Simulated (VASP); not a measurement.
Elastic constants (GPa) of a crystal from PBE GGA, VASP's PBE PAW potentials (set 64) in VASP:

|  | xx | yy | zz | yz | xz | xy |
|---|---|---|---|---|---|---|
| xx | 40.8 | 13.7 | 13.7 | 0.0 | 0.0 | 0.0 |
| yy | 13.7 | 40.8 | 13.7 | 0.0 | 0.0 | 0.0 |
| zz | 13.7 | 13.7 | 40.8 | 0.0 | 0.0 | 0.0 |
| yz | 0.0 | 0.0 | 0.0 | 5.7 | 0.0 | 0.0 |
| xz | 0.0 | 0.0 | 0.0 | 0.0 | 5.7 | 0.0 |
| xy | 0.0 | 0.0 | 0.0 | 0.0 | 0.0 | 5.7 |

### Question
Work out the Voigt, Reuss and Hill moduli, Young's modulus and Poisson's ratio.

### Answer
All eigenvalues are positive (smallest 5.7 GPa), so the crystal is stable. K_V = (C11+C22+C33+2(C12+C13+C23))/9 = (122.4 + 2×41.1)/9 = 22.7 GPa; G_V = (122.4 − 41.1 + 3×17.1)/15 = 8.8 GPa. From the compliances, K_R = 22.7 GPa and G_R = 7.4 GPa. Hill: K = 22.7 GPa, G = 8.1 GPa, E = 9KG/(3K+G) = 21.8 GPa, ν = (3K−2G)/(2(3K+G)) = 0.340. K/G = 2.80, above Pugh's 1.75; universal anisotropy A^U = 0.96.

### Question
With a density of 6.75 g/cm³, what are the mean sound speeds?

### Answer
v_l = √((K+4G/3)/ρ) = 2.23 km/s and v_t = √(G/ρ) = 1.10 km/s. The crystal is TlCl (CsCl type), cubic.

The compound is TlCl in the CsCl type structure. It was relaxed first.
